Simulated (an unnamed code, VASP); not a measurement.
## Cross-check of FeSi between VASP and the unnamed code

One calculation is typed for both programs; each brings its own data sets and cutoff. How far apart do they land? The cell is taken from a series of VASP runs on this material, whose earlier steps may have relaxed, scaled or displaced it; both programs get it as it stands.

Method: plane waves, with VASP 6.6.1 beside it; band structure at HSE06, in the unnamed code.

## 1. Starting point

It takes space group P2_13 (No. 198, cubic). The conventional cell has a = 4.425 Å, b = 4.425 Å, c = 4.425 Å, α = 90.00°, β = 90.00°, γ = 90.00°. Nearest to Fe lie 7 Si at 2.26 to 2.46 Å. Si has 7 Fe at 2.26 to 2.46 Å nearest. Farther neighbours are not listed.

## 2. The unnamed code: band structure, HSE06

The unnamed code runs on its default PAW (the set named soft_2) files.

A single point gives forces, pressure and levels at one fixed geometry, so differences don't come from the geometry; what else differs is listed under the comparison.

Contents of input.yaml:

```yaml
crystal:
  lattice:
    - [4.4250457252, 0.0, 0.0]
    - [0.0, 4.4250457252, 0.0]
    - [0.0, 0.0, 4.4250457252]
  atoms:
    - { symbol: Fe, position: [0.8603199468, 0.6396800532, 0.3603199468], spin: 1.204 }
    - { symbol: Fe, position: [0.6396800532, 0.3603199468, 0.8603199468], spin: 1.204 }
    - { symbol: Fe, position: [0.3603199468, 0.8603199468, 0.6396800532], spin: 1.204 }
    - { symbol: Fe, position: [0.1396800532, 0.1396800532, 0.1396800532], spin: 1.204 }
    - { symbol: Si, position: [0.1548537651, 0.3451462349, 0.6548537651], spin: -0.069 }
    - { symbol: Si, position: [0.3451462349, 0.6548537651, 0.1548537651], spin: -0.069 }
    - { symbol: Si, position: [0.6548537651, 0.1548537651, 0.3451462349], spin: -0.069 }
    - { symbol: Si, position: [0.8451462349, 0.8451462349, 0.8451462349], spin: -0.069 }
hamiltonian:
  xc: { exchange: pbe, correlation: pbe, exx: { coeff: 0.25, omega: 0.2 } }
  pseudopotentials: { kind: paw }
magnetization:
  spin_polarized: true
kpoints:
  mp_grid: { grid: [3, 3, 3] }
  band_path:
    path:
      - [0.0, 0.0, 0.0]
      - [0.0, 0.3, 0.0]
      - [0.0, 0.5, 0.0]
      - [0.3, 0.5, 0.0]
      - [0.5, 0.5, 0.0]
      - [0.2, 0.2, 0.0]
      - [0.1, 0.1, 0.1]
      - [0.4, 0.4, 0.4]
      - [0.4, 0.5, 0.4]
      - [0.1, 0.5, 0.1]
      - [0.5, 0.5, 0.1]
      - [0.5, 0.5, 0.5]
    npoints: 1
scf:
  occupations: { method: gaussian, width: 0.05 }
  n_extra_bands: 14
output:
  forces: true
  stress: true
  eigenvalues: true
```

Launch:

```sh
$ dft run input.yaml --threads 4 --pin off --max-ram 9216MiB --backend cpu --events-out ev --progress --plain --runs-dir out
```

Numbers of over 12 decimals in the logs are rounded to 6 here.

The program printed:

```text
Warning: output.stress: scf.convergence.dr2_threshold = 1e-7 eV (the SCF's general default) is looser than the 8e-10 eV advised for a printed stress (1e-10 eV for each atom of the cell: 8). What an SCF threshold leaves in a stress goes as its square root, and in the free energy as the threshold itself, and one threshold admits the most on a small cell: [figures from the program's tests cut] Set scf.convergence.dr2_threshold to 8e-10 eV or tighter. The threshold is an SCF's pass mark: one that does not reach it within its budget of iterations ends unconverged, or closes short of it on a stop that the run arms, and scf.convergence.dr2_threshold's page says what that costs each kind of run
Warning: output.stress: scf.exx.energy_threshold = 1e-6 eV is looser than the 8e-8 eV advised for a stress under a hybrid functional (1e-8 eV for each atom of the cell: 8). Every SCF of the exchange loop can meet its threshold on dr2 while the loop round them stops early: no threshold on dr2 bounds what that leaves in the stress. Set scf.exx.energy_threshold to 8e-8 eV or tighter. The threshold is the loop's pass mark: a loop that does not reach it within its budget of cycles ends unconverged, and scf.exx.energy_threshold's page has the law
scf.n_extra_bands = 14 over 40 filled bands (N_el = 80.0): the run solves 54 bands
Engine: dft, aarch64-unknown-linux-gnu
Pseudopotentials: kind: paw
Pseudopotential: Fe, paw, valence charge 16, recommended cutoff 420 eV (normal), Fe.paw
Pseudopotential: Si, paw, valence charge 4, recommended cutoff 420 eV (normal), Si.paw
Functional definition: unnamed
  parameter a_1 = 0.25
  parameter omega_1 = 0.2/angstrom
  exchange = pbe_x + (-a_1)*pbe_x_sr(omega_1) + a_1*exact_x_sr(omega_1)
  correlation = pbe_c
Crystal: 8 atoms, lattice volume = 86.647 Å³
Basis set: ecut = 420 eV, 1743 PW (Γ), exchange–correlation on 60×60×60 points (8 copies of the dense FFT grid, shifted against one another)
Bands: 54, of which v1, the nominal top of the filled ones, is band 40 counted from 1 (39 counted from 0)
Symmetry: 12 space group operations
Space group: P213 (ITA 198), of the structure as read, at distance tolerance 4.4e-5 Å
Magnetic group: BNS 198.9 (UNI 1511), of the structure as read, at distance tolerance 4.4e-5 Å
k-points: 4 of 27 (time reversal used)
Non-local potential: Fe, projectors of the file, l = 0: 3, l = 1: 2, l = 2: 3, l = 3: 1
Non-local potential: Si, projectors of the file, l = 0: 2, l = 1: 2, l = 2: 2
PAW form: soft (Blöchl's): semilocal exchange-correlation on the pseudo side does not see the compensation charge
PAW frozen core: Fe, regenerated for the run's functional, and the local potential with it (the file was generated under x = pbe(κ = 0.804, μ = 0.219515), c = pbe(β = 0.066725))
PAW frozen core: Si, regenerated for the run's functional, and the local potential with it (the file was generated under x = pbe(κ = 0.804, μ = 0.219515), c = pbe(β = 0.066725))
PAW one-centre angular grid: Fe, 590 points (default); XC on 64 Gauss nodes
PAW one-centre angular grid: Si, 110 points (default); XC on 64 Gauss nodes
Initial density: superposition of atomic densities (chi_scale 0.1, normalization cell)
Starting moments: Σ|m| = 5.092 μB on 8 of 8 sites
Initial wavefunctions: pseudopotential atomic-orbital guess
Functional: x = pbe(κ = 0.804, μ = 0.219515), c = pbe(β = 0.066725), warm-up for x = pbe(κ = 0.804, μ = 0.219515) + 0.25 (exact − pbe) at short range (hse, ω = 0.2 Å⁻¹), c = pbe(β = 0.066725)
iter 1 solved again at ethr=4.51e-3 eV; its pass at ethr=1.00e-1 eV (dr2=3.61e0 eV) is discarded
SCF iter   1: F=—  HF=-20470.406261 eV  |F-HF|=—  |Δ(HF+E_count)|=         —  Δρ=3.54e-2 (↑2.92e-2 ↓3.54e-2)  dr2=3.60e0  dr2_m=2.71e-1  M=3.269 μB ∫|m|=3.877 μB  β_m=0.30  ethr=4.51e-3  ⟨swp⟩=3.0  Hψ=2181  notcnv=0
preconditioner: auto → none  [insulator: Δε(μ)=0.075 eV  Ē_g=7.730 eV  σ=0.050 eV  W_gap=0.61  n_scr=26 (ndim 8)  ℏωp=27.6 eV  f_vac=0.000  D(μ)=10.37/eV (n_scr^D=146)]
SCF iter   2: F=—  HF=-20469.692534 eV  |F-HF|=—  |Δ(HF+E_count)|=   7.14e-1  Δρ=4.39e-2 (↑4.39e-2 ↓2.91e-2)  dr2=2.55e0  dr2_m=9.90e-2  M=3.408 μB ∫|m|=4.039 μB  β_m=0.30  ethr=4.50e-3  ⟨swp⟩=3.4  Hψ=999  notcnv=0
preconditioner: auto → Kerker (q_TF=auto, 2.692 Å⁻¹)  [metal: Δε(μ)=0.025 eV  Ē_g=7.672 eV  σ=0.050 eV  W_gap=0.26  n_scr=26 (ndim 8)  ℏωp=27.6 eV  f_vac=0.000  D(μ)=7.72/eV (n_scr^D=80)]
spin=Collinear: Kerker preconditioning applied to the charge; magnetization (m = ρ↑ − ρ↓) channel mixes plain (no charge-response kernel on spin).
SCF iter   3: F=—  HF=-20469.393029 eV  |F-HF|=—  |Δ(HF+E_count)|=   3.00e-1  Δρ=1.93e-2 (↑1.93e-2 ↓1.51e-2)  dr2=5.94e-1  dr2_m=7.09e-2  M=3.295 μB ∫|m|=3.939 μB  β_m=0.30  ethr=3.18e-3  ⟨swp⟩=2.9  Hψ=877  notcnv=0
iter 4 solved again at ethr=2.88e-5 eV; its pass at ethr=7.42e-4 eV (dr2=2.30e-2 eV) is discarded
SCF iter   4: F=—  HF=-20469.128150 eV  |F-HF|=—  |Δ(HF+E_count)|=   2.65e-1  Δρ=8.22e-3 (↑4.58e-3 ↓8.22e-3)  dr2=2.31e-2  dr2_m=2.24e-2  M=3.347 μB ∫|m|=4.006 μB  β_m=0.30  ethr=2.88e-5  ⟨swp⟩=4.5  Hψ=2092  notcnv=0  defer=5
[...]
SCF iter   5: F=—  HF=-20461.394920 eV  |F-HF|=—  |Δ(HF+E_count)|=  7.13e-10  Δρ=2.65e-7 (↑2.59e-7 ↓2.65e-7)  dr2=1.40e-10  dr2_m=4.19e-11  M=0.000 μB ∫|m|=0.000 μB  β_m=0.93  ethr=1.74e-12 (applied; sched 1.00e-12)  ⟨swp⟩=3.2  Hψ=795  notcnv=0
SCF iter   6: F=-20461.394920 eV  HF=-20461.394920 eV  |F-HF|=2.91e-11  |Δ(HF+E_count)|=  6.58e-10  Δρ=2.28e-7 (↑1.88e-7 ↓2.28e-7)  dr2=6.41e-11  dr2_m=3.23e-11  M=0.000 μB ∫|m|=0.000 μB  ethr=1.88e-12 (applied; sched 1.00e-12)  ⟨swp⟩=3.4  Hψ=854  notcnv=0
SCF 9 converged in 6 iterations: F = -20461.394920 eV  dr2 = 6.41e-11
  Residual-converged pass: ⟨swp⟩=3.2  Hψ=1068  notcnv=0  max |occ|·‖R‖ = 1.9e-7 eV (tolerance 2.7e-7 eV)  dr2=6.45e-11  dr2_m=3.43e-11  dr2_onsite=3.66e-11  max |Δocc| = 5.0e-111
hybrid outer 8: dexx = +1.259e-8 eV, tail = 1.39e-9 eV, magnetization decayed to 0.5752 of itself (not accepted), Δε = 4.01e-5 eV (about 2.09e-5 eV left of the loop's levels), ΔF = 2.04e-5 eV/Å (tail 1.71e-5)
Exchange kernel: α = 0.2500, screened, ω = 0.2000 Å⁻¹, Wigner–Seitz truncation, v(0) = 1077.1824 eV·Å³, q-mesh 3×3×3, nearest image of the exchange supercell L = 13.28 Å, pair-density grid 24×24×24, without the augmentation charges, whose exchange is taken in its separable form by FFT convolution over the k-point mesh (sized by the pseudopotential files, 30×30×30 at the most), smooth part of the exact exchange by density-matrix convolution
Frozen-core exchange: fock
SCF iter   1: F=—  HF=-20461.394920 eV  |F-HF|=—  |Δ(HF+E_count)|=         —  Δρ=3.25e-7 (↑3.08e-7 ↓3.25e-7)  dr2=4.79e-11  dr2_m=7.53e-11  M=0.000 μB ∫|m|=0.000 μB  β_m=0.30  ethr=2.21e-12 (applied; sched 2.06e-12)  ⟨swp⟩=6.0  Hψ=1013  notcnv=0
SCF iter   2: F=—  HF=-20461.394920 eV  |F-HF|=—  |Δ(HF+E_count)|=  1.24e-10  Δρ=3.28e-7 (↑3.28e-7 ↓3.11e-7)  dr2=2.81e-11  dr2_m=8.01e-11  M=0.000 μB ∫|m|=0.000 μB  β_m=0.65  ethr=1.58e-12 (applied; sched 1.00e-12)  ⟨swp⟩=2.0  Hψ=752  notcnv=0
SCF iter   3: F=-20461.394920 eV  HF=-20461.394920 eV  |F-HF|=2.18e-11  |Δ(HF+E_count)|=  2.69e-10  Δρ=2.30e-7 (↑2.30e-7 ↓2.27e-7)  dr2=3.49e-11  dr2_m=3.91e-11  M=0.000 μB ∫|m|=0.000 μB  ethr=1.58e-12 (applied; sched 1.00e-12)  ⟨swp⟩=2.0  Hψ=752  notcnv=0
SCF 10 converged in 3 iterations: F = -20461.394920 eV  dr2 = 3.49e-11
  Residual-converged pass: ⟨swp⟩=3.0  Hψ=937  notcnv=0  max |occ|·‖R‖ = 2.0e-7 eV (tolerance 2.7e-7 eV)  dr2=3.65e-11  dr2_m=4.30e-11  dr2_onsite=4.23e-11  max |Δocc| = 8.7e-113
hybrid outer 9: dexx = +4.935e-10 eV, tail = 1.05e-9 eV, Δε = 5.16e-6 eV (about 1.61e-5 eV left of the loop's levels), ΔF = 2.24e-6 eV/Å (tail 1.49e-5)
WARN: the starting moments were not kept: the SCF closed with an absolute magnetisation of 1.1e-4 μB, where they sum to 5.092 μB in size (8 sites). That is at most 0.1 of that sum. Measured as dr2_m measures the in/out step, that magnetisation stands 2.1e-9 eV from none, at or under the dr2_threshold of 1.0e-7 eV: it is no larger than a step whose dr2_m would equal this threshold. The system may hold no moment; this  [...]
NSCF: frozen V_eff on 12 k-points
this state was not tested for a lower state beside it, because the functional holds exact exchange (a hybrid, or Hartree-Fock), whose exchange loop this test does not read (fock_operator); the stability check (scf.self_checks: high) cannot read this state: a pseudopotential is PAW: the check reads norm-conserving sets alone
hybrid SCF converged: 9 outer / 77 inner (+100 warm-up), last move |dexx| = 4.93e-10 eV, tail = 1.05e-9 eV
Magnetization: 0.0000 μB (40.0000 up, 40.0000 down)
Absolute magnetization: 0.0002 μB (∫|ρ↑−ρ↓|, with the PAW one-centre terms)
Spin contamination: 0.0000 ħ² per cell (⟨S²⟩ above its minimum at these occupations)
Per-site moments (μB) at R_I (Å): [(-9.571545503997907e-7, 0.931188), (-9.571545504067173e-7, 0.931188), (-9.571545503377857e-7, 0.931188), (-9.57154550391929e-7, 0.931188), (7.854105840000889e-7, 0.931188), (7.85410584063943e-7, 0.931188), (7.854105841230607e-7, 0.931188), (7.854105839809663e-7, 0.931188)]
Free energy (F): -20461.394920 eV
Frozen-core exchange: fock
Harris-Foulkes:  -20461.394920 eV  (|F-HF|=2.18e-11)
Internal energy: -20461.394920 eV  (E = F + TS)
E sigma→0 (E₀):  -20461.394920 eV
Fermi energy:    16.979471 eV
--- Per-component energies (eV) ---
  E_band       = -972.982422
  E_kinetic    = 1620.174375
  E_local      = -10430.294076  (includes V_loc(G=0)·N_el)
  E_nonlocal   = 949.728458
  E_hartree    = 4556.674658
  E_xc         = -572.419410
  E_vxc        = -654.591028  (∫ρ·V_xc dr)
  E_exx        = -317.850864  (= α·E_x^exact, valence–valence)
  E_paw        = -7327.725077  (= ΣΔE_a)
  E_vpaw       = -935.651615  (= ΣTr[D̂ρ^β])
  E_aug_tail   = 0.003482  (compensation charges beyond the density's cutoff)
  E_ewald      = -8938.634753
  E_core_change = -1.051714  (= ΣΔE_core)
  E_smearing   = -0.000000  (= −TS)
  E_closure    = -0.000001  (closes the sum)
  Σ components = -20461.394920   (vs F -20461.394920, Δ=0.00e0)
--- Forces (eV/Å), atoms counted from 1 ---
  atom   1  Fe     0.26357058    -0.26357058     0.26357058
  atom   2  Fe    -0.26357058     0.26357058     0.26357058
  atom   3  Fe     0.26357058     0.26357058    -0.26357058
  atom   4  Fe    -0.26357058    -0.26357058    -0.26357058
  atom   5  Si     0.26363057    -0.26363057     0.26363057
  atom   6  Si    -0.26363057     0.26363057     0.26363057
  atom   7  Si     0.26363057     0.26363057    -0.26363057
  atom   8  Si    -0.26363057    -0.26363057    -0.26363057
  max |Σ_I F_I| component: 1.11e-16 eV/Å
--- Stress (GPa, compression-positive) ---
       -8.262700      -0.000000       0.000000
        0.000000      -8.262700       0.000000
       -0.000000       0.000000      -8.262700
  P = ⅓ Tr σ = -8.2627 GPa (-82.627 kbar)
--- Band table (eV; the first three rows and the last of 8) ---
  k-point 0 ↑: bands = [... 36 lower, 15.7384, 15.7384, 15.8062, 15.8062, 18.1434, 18.1434, 18.1434, 20.3366, ... 10 higher]
  k-point 1 ↑: bands = [... 36 lower, 15.3067, 15.5930, 15.8915, 16.2221, 17.7369, 17.9866, 19.0091, 19.5974, ... 10 higher]
  k-point 2 ↑: bands = [... 36 lower, 15.1442, 15.3317, 15.6919, 15.9673, 17.8199, 18.1124, 19.0434, 19.5205, ... 10 higher]
  k-point 3 ↓: bands = [... 36 lower, 15.2624, 15.3680, 15.5443, 15.8280, 17.8802, 18.0886, 18.6163, 18.9323, ... 10 higher]
```

Wall time 3 min (4 threads of Arm Neoverse V1, shared host); peak memory 0.87 GiB; 11 min of CPU time.

Reading the cycles: dr2 is the Hartree energy of the density residual (eV), the measure of convergence; HF is the Harris–Foulkes estimate of the energy, which meets the free energy F at convergence.

(Part 1 of 2 ends here.)

[Lines on the potential files, build, host, timing and source positions are cut from VASP's logs without a mark.]

[Logs are printed without paths, hosts, clocks, repeated set-up lines and the standing remarks that a program may print on its own settings, such as how far it seeks lower states.]

[Hosts, paths, dates, database ids (printed as entryN), source tags and the programs' standing remarks are cut or masked in the printed files.]
